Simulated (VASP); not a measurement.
# LaAlS3 (perovskite type (invented)) (Pm-3m) in VASP: notebook

The runs below take LaAlS3 (perovskite type (invented)) through single point, relaxation of cell and atoms, with PBE.

Everything below comes from runs of VASP 6.6.1. Logs are shortened: lines on timing, memory, paths and dates and some standing lists are left out, and cuts for length are marked.

### Step 1. The cell of the first run

The structure is cubic, space group Pm-3m (No. 221). The conventional cell has a = 4.677 Å, b = 4.677 Å, c = 4.677 Å, α = 90.00°, β = 90.00°, γ = 90.00°. La (site symmetry m-3m) has 12 S at 3.31 Å and 8 Al at 4.05 Å within 4.3 Å. Al (site symmetry m-3m) has 6 S at 2.34 Å within 3.1 Å. Within 3.1 Å of S (site symmetry 4/mmm) lie 2 Al at 2.34 Å.

### Step 2. Single point, PBE

INCAR reads:

```
PREC = Accurate
ENCUT = 520
EDIFF = 1E-6
ISMEAR = 0
SIGMA = 0.1
LREAL = False
LASPH = True
NELM = 100
ALGO = Normal
ISIF = 2
LWAVE = False
LCHARG = False
GGA = PE
NBANDS = 24
```

KPOINTS reads:

```
regular mesh
0
Gamma
  8 8 8
```

POSCAR reads:

```
LaAlS3
1.0
    4.6770733208      0.0000000000      0.0000000000
    0.0000000000      4.6770733208      0.0000000000
    0.0000000000      0.0000000000      4.6770733208
La Al S
1 1 3
Direct
    0.0000000000      0.0000000000      0.0000000000
    0.5000000000      0.5000000000      0.5000000000
    0.5000000000      0.5000000000      0.0000000000
    0.5000000000      0.0000000000      0.5000000000
    0.0000000000      0.5000000000      0.5000000000
```

Potentials or basis: VASP PAW PBE potentials, release 64 (La, Al, S).

Run with:

```bash
> cat potpaw_PBE.64/La/POTCAR potpaw_PBE.64/Al/POTCAR potpaw_PBE.64/S/POTCAR > POTCAR
> mpirun -np 1 vasp_std > vasp.out
```

OUTCAR:

```text
PREC = Accurate
   ENCUT = 520
   EDIFF = 1E-6
   ISMEAR = 0
   LREAL = False
   LASPH = True
   NELM = 100
   ISIF = 2
   GGA = PE

 ion  position               nearest neighbor table
   1  0.000  0.000  0.000-
   2  0.500  0.500  0.500-   3 2.34   4 2.34   5 2.34   3 2.34   4 2.34   5 2.34
   3  0.500  0.500  0.000-   2 2.34   2 2.34
   4  0.500  0.000  0.500-   2 2.34   2 2.34
   5  0.000  0.500  0.500-   2 2.34   2 2.34

  LATTYP: Found a simple cubic cell.
 ALAT       =     4.6770733208

  Lattice vectors:

 A1 = (   4.6770733208,   0.0000000000,   0.0000000000)
 A2 = (   0.0000000000,   4.6770733208,   0.0000000000)
 A3 = (   0.0000000000,   0.0000000000,   4.6770733208)

Analysis of symmetry for initial positions (statically):
=====================================================================
 Subroutine PRICEL returns:
 Original cell was already a primitive cell.

 Routine SETGRP: Setting up the symmetry group for a
 simple cubic supercell.

 Subroutine GETGRP returns: Found 48 space group operations
 (whereof 48 operations were pure point group operations)
 out of a pool of 48 trial point group operations.

The static configuration has the point symmetry O_h .

Analysis of symmetry for dynamics (positions and initial velocities):
=====================================================================
 Subroutine PRICEL returns:
 Original cell was already a primitive cell.

 Routine SETGRP: Setting up the symmetry group for a
 simple cubic supercell.

 Subroutine GETGRP returns: Found 48 space group operations
 (whereof 48 operations were pure point group operations)
 out of a pool of 48 trial point group operations.

The dynamic configuration has the point symmetry O_h .

 Subroutine INISYM returns: Found 48 space group operations
 (whereof 48 operations are pure point group operations),
 and found     1 'primitive' translations

----------------------------------------------------------------------------------------

                                     Primitive cell

  volume of cell :     102.3110

  direct lattice vectors                    reciprocal lattice vectors
     4.677073321  0.000000000  0.000000000     0.213808921  0.000000000  0.000000000
     0.000000000  4.677073321  0.000000000     0.000000000  0.213808921  0.000000000
     0.000000000  0.000000000  4.677073321     0.000000000  0.000000000  0.213808921

  length of vectors
     4.677073321  4.677073321  4.677073321     0.213808921  0.213808921  0.213808921

  position of ions in fractional coordinates (direct lattice)
     0.000000000  0.000000000  0.000000000
     0.500000000  0.500000000  0.500000000
     0.500000000  0.500000000  0.000000000
     0.500000000  0.000000000  0.500000000
     0.000000000  0.500000000  0.500000000

  ion indices of the primitive-cell ions
   primitive index   ion index
                 1           1
                 2           2
                 3           3
                 4           4
                 5           5

----------------------------------------------------------------------------------------

 KPOINTS: regular mesh

Automatic generation of k-mesh.
 Grid dimensions read from file:
 generate k-points for:    8    8    8

 Generating k-lattice:

  Cartesian coordinates                     Fractional coordinates (reciprocal lattice)
     0.026726115  0.000000000  0.000000000     0.125000000  0.000000000  0.000000000
     0.000000000  0.026726115  0.000000000     0.000000000  0.125000000  0.000000000
     0.000000000  0.000000000  0.026726115     0.000000000  0.000000000  0.125000000

  Length of vectors
     0.026726115  0.026726115  0.026726115

  Shift w.r.t. Gamma in fractional coordinates (k-lattice)
     0.000000000  0.000000000  0.000000000

 Subroutine IBZKPT returns following result:
 ===========================================

 Found     35 irreducible k-points:

 Following reciprocal coordinates:
            Coordinates               Weight
  0.000000  0.000000  0.000000      1.000000
  0.125000  0.000000  0.000000      6.000000
  0.250000  0.000000  0.000000      6.000000
  0.375000  0.000000  0.000000      6.000000
  0.500000  0.000000  0.000000      3.000000
  0.125000  0.125000  0.000000     12.000000
[... 16 lines left out ...]
  0.375000  0.375000  0.125000     24.000000
  0.500000  0.375000  0.125000     24.000000
 [... further k-points ...]
   k-points           NKPTS =     35   k-points in BZ     NKDIM =     35   number of bands    NBANDS=     24
   number of dos      NEDOS =    301   number of ions     NIONS =      5
   total plane-waves  NPLWV =  46656
   dimension x,y,z NGX =    36 NGY =   36 NGZ =   36
   dimension x,y,z NGXF=    72 NGYF=   72 NGZF=   72
   ions per type =               1   1   3
   NGX,Y,Z   is equivalent  to a cutoff of  12.80, 12.80, 12.80 a.u.
   NGXF,Y,Z  is equivalent  to a cutoff of  25.59, 25.59, 25.59 a.u.
 SYSTEM =  unknown system
   PREC   = accura    normal or accurate (medium, high low for compatibility)
   ISTART =      0    job   : 0-new  1-cont  2-samecut
   ICHARG =      2    charge: 1-file 2-atom 10-const
   ISPIN  =      1    spin polarized calculation?
   LNONCOLLINEAR =      F non collinear calculations
   LSORBIT =      F    spin-orbit coupling
   LASPH  =      T    aspherical Exc in radial PAW
   ENCUT  =  520.0 eV  38.22 Ry    6.18 a.u.   8.70  8.70  8.70*2*pi/ulx,y,z
   NELM   =    100;   NELMIN=  2; NELMDL= -5     # of ELM steps
   EDIFF  = 0.1E-05   stopping-criterion for ELM
   LREAL  =      F    real-space projection
   EDIFFG = 0.1E-04   stopping-criterion for IOM
   NSW    =      0    number of steps for IOM
   IBRION =     -1    ionic relax: 0-MD 1-quasi-New 2-CG
   NFREE  =      0    steps in history (QN), initial steepest desc. (CG)
   ISIF   =      2    stress and relaxation
   ISYM   =      2    0-nonsym 1-usesym 2-fastsym
   POTIM  = 0.5000    time-step for ionic-motion
   TEBEG  =    0.0;   TEEND  =   0.0 temperature during run
   PSTRESS=    0.0 pullay stress
   NELECT =      32.0000    total number of electrons
   NUPDOWN=      -1.0000    fix difference up-down
   EMIN   =  10.00;   EMAX   =-10.00  energy-range for DOS
   EFERMI =   0.00;   METHOD = LEGACY
   ISMEAR =     0;   SIGMA  =   0.10  broadening in eV -4-tet -1-fermi 0-gaus
   EFERMI_NEDOS =   21; number of points for ismear=-14 and -15
   IALGO  =     38    algorithm
   IMIX   =      4    mixing-type and parameters
     AMIX     =   0.40;   BMIX     =  1.00
     AMIX_MAG =   1.60;   BMIX_MAG =  1.00
  volume/ion in A,a.u.               =      20.46       138.09
  Fermi-wavevector in a.u.,A,eV,Ry     =   1.111264  2.099985 16.801944  1.234908
  Thomas-Fermi vector in A             =   2.247825
   LORBIT       =      0    0 simple, 1 ext, 2 COOP (PROOUT), +10 PAW based schemes
   GGA     = PE    functional components
   LHFCALC =     F    Hartree Fock is set to
   AEXX    =    0.0000 exact exchange contribution
   IVDW    =     0    specifies the selected vdW correction
   LEPSILON=     F    determine dielectric tensor
   LRPA    =     F    only Hartree local field effects (RPA)
 non-spin polarized calculation
 Gauss-broadening in eV      SIGMA  =   0.10
  energy-cutoff  :      520.00
  volume of cell :      102.31
 maximum number of plane-waves:      2800
 NGX is ok and might be reduce to    36
   NGX = 17   NGY = 17   NGZ = 17

 number of electron      32.0000004 magnetization

 Free energy of the ion-electron system (eV)
  ---------------------------------------------------
  ext. energy  EPLUGINS =         0.00000000
  ---------------------------------------------------
  free energy    TOTEN  =       -27.97794104 eV

  energy without entropy =      -27.97736420  energy(sigma->0) =      -27.97765262

 E-fermi :   7.1619     XC(G=0): -10.1065

 val. band max:        7.0775851320   @ k =   0.5000   0.5000   0.5000
 cond. band min:       7.3405539121   @ k =   0.1250   0.0000   0.0000
 fundamental gap:      0.2629687802
 Fermi energy:         7.1619477630

 k-point     1 :       0.0000    0.0000    0.0000
  band No.  band energies     occupation
      1     -25.9855      2.00000
      2      -9.5663      2.00000
      3      -9.5663      2.00000
      4      -9.5663      2.00000
      5      -7.0120      2.00000
      6      -4.3716      2.00000
[... 16 lines left out ...]
     23       8.9190      0.00000
     24       8.9403      0.00000

 k-point     2 :       0.1250    0.0000    0.0000
  band No.  band energies     occupation
      1     -25.9848      2.00000
      2      -9.6057      2.00000
      3      -9.5638      2.00000
      4      -9.5638      2.00000
      5      -6.9139      2.00000
      6      -4.4701      2.00000
[... 16 lines left out ...]
     23       8.9816      0.00000
     24       8.9954      0.00000

 k-point     3 :       0.2500    0.0000    0.0000
  band No.  band energies     occupation
      1     -25.9833      2.00000
      2      -9.6949      2.00000
      3      -9.5577      2.00000
      4      -9.5577      2.00000
      5      -6.6483      2.00000
      6      -4.7450      2.00000
[... 16 lines left out ...]
     23       8.9864      0.00000
     24       8.9864      0.00000

 k-point     4 :       0.3750    0.0000    0.0000
  band No.  band energies     occupation
      1     -25.9817      2.00000
      2      -9.7773      2.00000
      3      -9.5515      2.00000
      4      -9.5515      2.00000
      5      -6.2882      2.00000
      6      -5.1241      2.00000
[... 16 lines left out ...]
     23       8.9877      0.00000
     24       9.2942      0.00000

 k-point     5 :       0.5000    0.0000    0.0000
  band No.  band energies     occupation
      1     -25.9811      2.00000
      2      -9.8098      2.00000
      3      -9.5490      2.00000
      4      -9.5490      2.00000
      5      -6.0423      2.00000
      6      -5.3801      2.00000
[... 16 lines left out ...]
     23       8.9880      0.00000
     24       9.4431      0.00000

 k-point     6 :       0.1250    0.1250    0.0000
  band No.  band energies     occupation
      1     -25.9842      2.00000
      2      -9.6137      2.00000
      3      -9.5885      2.00000
      4      -9.5613      2.00000
      5      -6.8223      2.00000
      6      -4.5025      2.00000
[... 16 lines left out ...]
     23       8.8919      0.00000
     24       8.9872      0.00000
[... 379 lines left out ...]
 k-point    21 :       0.3750    0.2500    0.1250
  band No.  band energies     occupation
      1     -25.9790      2.00000
      2      -9.7291      2.00000
      3      -9.6365      2.00000
      4      -9.5647      2.00000
      5      -6.0324      2.00000
      6      -5.0372      2.00000
[... 16 lines left out ...]
     23       8.9931      0.00000
     24       9.6011      0.00000

 k-point    22 :       0.5000    0.2500    0.1250
  band No.  band energies     occupation
      1     -25.9784      2.00000
      2      -9.7533      2.00000
      3      -9.6310      2.00000
      4      -9.5612      2.00000
      5      -5.8530      2.00000
      6      -5.2259      2.00000
[... 16 lines left out ...]
     23       8.9696      0.00000
     24      10.0832      0.00000

 k-point    23 :       0.3750    0.3750    0.1250
  band No.  band energies     occupation
      1     -25.9776      2.00000
      2      -9.7086      2.00000
      3      -9.6872      2.00000
      4      -9.5571      2.00000
      5      -5.8244      2.00000
      6      -5.0257      2.00000
[... 16 lines left out ...]
     23       8.9672      0.00000
     24       9.6933      0.00000

 k-point    24 :       0.5000    0.3750    0.1250
  band No.  band energies     occupation
      1     -25.9769      2.00000
      2      -9.7217      2.00000
      3      -9.6860      2.00000
      4      -9.5539      2.00000
      5      -5.6863      2.00000
      6      -5.1477      2.00000
[... 16 lines left out ...]
     23       8.9273      0.00000
     24       9.9922      0.00000

 [... further k-points ...]
[... 5 lines left out ...]
  --------------------------------------------------------------------------------------
  -------------------------------------------------------------------------------------
  Total       -0.0844340     -0.0844340     -0.0844340      0.0000000      0.0000000     -0.0000000
  in kB       -1.3222244     -1.3222244     -1.3222244      0.0000000      0.0000000     -0.0000000
  external PRESSURE =      -1.3222244 kB  Pullay stress =       0.0000000 kB

 VOLUME and BASIS-vectors are now :
 -----------------------------------------------------------------------------
  energy-cutoff  :      520.00
  volume of cell :      102.31
      direct lattice vectors                 reciprocal lattice vectors
     4.677073321  0.000000000  0.000000000     0.213808921  0.000000000  0.000000000
     0.000000000  4.677073321  0.000000000     0.000000000  0.213808921  0.000000000
     0.000000000  0.000000000  4.677073321     0.000000000  0.000000000  0.213808921

 POSITION                                       TOTAL-FORCE (eV/Angst)
 -----------------------------------------------------------------------------------
      0.00000      0.00000      0.00000         0.000000      0.000000      0.000000
      2.33854      2.33854      2.33854         0.000000      0.000000      0.000000
      2.33854      2.33854      0.00000         0.000000      0.000000      0.000000
      2.33854      0.00000      2.33854         0.000000      0.000000      0.000000
      0.00000      2.33854      2.33854         0.000000      0.000000      0.000000
 -----------------------------------------------------------------------------------
    total drift:                                0.000000      0.000000      0.000000

  FREE ENERGIE OF THE ION-ELECTRON SYSTEM (eV)
  ---------------------------------------------------
  free  energy   TOTEN  =       -27.9779410421 eV

  energy  without entropy=      -27.9773641956  energy(sigma->0) =      -27.97765262
```

It took 63 s on 1 thread of Intel Xeon Platinum 8259CL at 2.50GHz (Skylake/Cascade Lake), shared host; peak memory 0.27 GiB.

Results:

```yaml
Free_energy: -27.9779 eV
Pressure: -0.1 GPa
Band_gap_on_the_k_mesh: zero (band 16 reaches 7.08 eV, above the bottom of band 17 at 6.93 eV)
```

Caveat: spin-orbit coupling is left out, which moves the levels of the heavy elements.

### Step 3. Relaxation of cell and atoms, PBE

This run uses another cell than the first one, of 21.43 Å³/atom, 1.048 times its volume.

INCAR reads:

```
SYSTEM = LaAlS3
ALGO = Normal
EDIFF = 1E-6
EDIFFG = -0.005
ENCUT = 600
GGA = PE
IBRION = 2
ISIF = 3
ISMEAR = 0
LASPH = .True.
LCHARG = .False.
LREAL = .False.
LWAVE = .False.
NELM = 100
NSW = 100
PREC = Accurate
SIGMA = 0.1
```

KPOINTS reads:

```
k-points
0
Gamma
  8 8 8
  0 0 0
```

POSCAR, as its differences from that of step 2:

```diff
@@ -2,5 +2,5 @@
 1.0
-    4.6770733208      0.0000000000      0.0000000000
-    0.0000000000      4.6770733208      0.0000000000
-    0.0000000000      0.0000000000      4.6770733208
+    4.7500000000      0.0000000000      0.0000000000
+    0.0000000000      4.7500000000      0.0000000000
+    0.0000000000      0.0000000000      4.7500000000
 La Al S
```

Potentials or basis: VASP PAW PBE potentials, release 64 (La, Al, S).

Run with:

```bash
> cat potpaw_PBE.64/La/POTCAR potpaw_PBE.64/Al/POTCAR potpaw_PBE.64/S/POTCAR > POTCAR
> mpirun -np 1 vasp_std > vasp.out
```

Run time: 3.4 min. Hardware: 1 thread of Intel Xeon Platinum 8259CL at 2.50GHz (Skylake/Cascade Lake), shared host; peak memory 0.32 GiB.

It converged, with:

```
Free energy                            : -27.9792 eV
Relaxed volume                         : 20.44 Å³/atom
Relaxed cell                           : a = 4.675 Å, b = 4.675 Å, c = 4.675 Å, α = 90.00°, β = 90.00°, γ = 90.00°
Space group after relaxing (to 0.05 Å) : Pm-3m (No. 221)
Energy gained by relaxing              : 11.9 meV/atom
Ionic steps                            : 3
Pressure after relaxing                : 0.0 GPa
Band gap on the k mesh                 : zero (band 16 reaches 7.09 eV, above the bottom of band 17 at 6.94 eV)
```

Step by step:
```tsv
step	energy change (eV)	largest force (eV/Å)	pressure (GPa)	volume (Å³)
1	0.0000	0.0000	-3.66	107.17
2	-0.0433	0.0000	2.16	99.76
3	-0.0593	0.0000	0.00	102.19
```

Final structure:
```
CELL_PARAMETERS angstrom
4.67525 0.00000 0.00000
0.00000 4.67525 0.00000
0.00000 0.00000 4.67525
ATOMIC_POSITIONS crystal
La 0.00000 0.00000 0.00000
Al 0.50000 0.50000 0.50000
S 0.50000 0.50000 0.00000
S 0.50000 0.00000 0.50000
S 0.00000 0.50000 0.50000
```

Levels at points of the mesh, in eV from the Fermi level:
```
           k point  band 12  band 13  band 14  band 15  band 16  band 17  band 18  band 19  band 20
(0.00, 0.00, 0.00)    -1.63    -1.63    -0.63    -0.63    -0.63    -0.23     1.20     1.20     1.67
(0.50, 0.00, 0.00)    -2.85    -2.40    -2.40    -1.44    -1.44     1.54     1.57     1.67     1.67
(0.50, 0.50, 0.00)    -3.03    -2.24    -2.24    -1.49    -0.19     1.56     1.56     1.64     1.70
(0.50, 0.50, 0.50)    -1.44    -1.44    -0.08    -0.08    -0.08     1.63     1.63     1.63     1.71
```

Caveat: spin-orbit coupling is left out, which moves the levels of the heavy elements.
